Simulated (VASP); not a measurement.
Method: PBE GGA, VASP's PBE PAW potentials (set 64) (plane waves; VASP).

A VASP calculation is set up with these files.

**KPOINTS**
```
kpoints
0
G
  10 10 10
```

### INCAR
```
! general
SYSTEM  = InSb
PREC    = Accurate
ENCUT   = 480
LREAL   = .FALSE.
LASPH   = .TRUE.

! electronic loop
EDIFF   = 1E-7
NELM    = 100
ALGO    = Normal
LMAXMIX = 4

! smearing
ISMEAR  = 1
SIGMA   = 0.1

! functional
GGA     = PE

! ions
IBRION  = 2
NSW     = 40
ISIF    = 3
EDIFFG  = -0.01
PSTRESS = 10

! output
LWAVE   = .FALSE.
LCHARG  = .FALSE.
```

File POSCAR:
```
InSb
1
    0.0000000000     3.3163907709     3.3163907709
    3.3163907709     0.0000000000     3.3163907709
    3.3163907709     3.3163907709     0.0000000000
In Sb
1 1
Direct
  0.0000000000   0.0000000000   0.0000000000
  0.2500000000   0.2500000000   0.2500000000
```

POTCAR, in this order: In_d Sb (PBE.64 set). Program: vasp_std.

Energy and stress use the plane-wave basis of the starting cell. Unless said otherwise, spin-orbit coupling is left out, though it shifts the bands of the heavy elements here.

Question: Predict the energy per atom (σ→0), volume per atom, band gap (on the k-mesh).

Answer: 
```yaml
energy per atom (σ→0): -335.1 kJ/mol of atoms
band gap (on the k-mesh): none (metal, semimetal or under 0.01 eV)
volume_per_atom: 35.58 Å³/atom
```

**OSZICAR**
```
...
DAV:   3    -0.694673172204E+01    0.12572E-02   -0.39263E-03  1627   0.126E+00    0.105E-01
DAV:   4    -0.694670410199E+01    0.27620E-04   -0.12101E-04  1247   0.113E-01    0.710E-02
DAV:   5    -0.694667564472E+01    0.28457E-04   -0.19584E-05  1521   0.412E-02    0.322E-02
DAV:   6    -0.694666887947E+01    0.67653E-05   -0.61258E-06  1696   0.254E-02    0.555E-03
DAV:   7    -0.694666955892E+01   -0.67945E-06   -0.38093E-07  1497   0.990E-03    0.175E-03
DAV:   8    -0.694666986204E+01   -0.30312E-06   -0.11207E-07   866   0.551E-03    0.356E-04
DAV:   9    -0.694666982559E+01    0.36455E-07   -0.11320E-08   611   0.105E-03
   3 F= -.65025463E+01 E0= -.65026339E+01  d E =-.558364E-02
```

The compound is InSb in the zinc blende structure. This run relaxes it under an external pressure of 1 GPa. The F and E0 on the last line of OSZICAR include the pressure-volume term; the energy per atom in the answer doesn't. Symmetry was kept, so distortions that lower it aren't found.
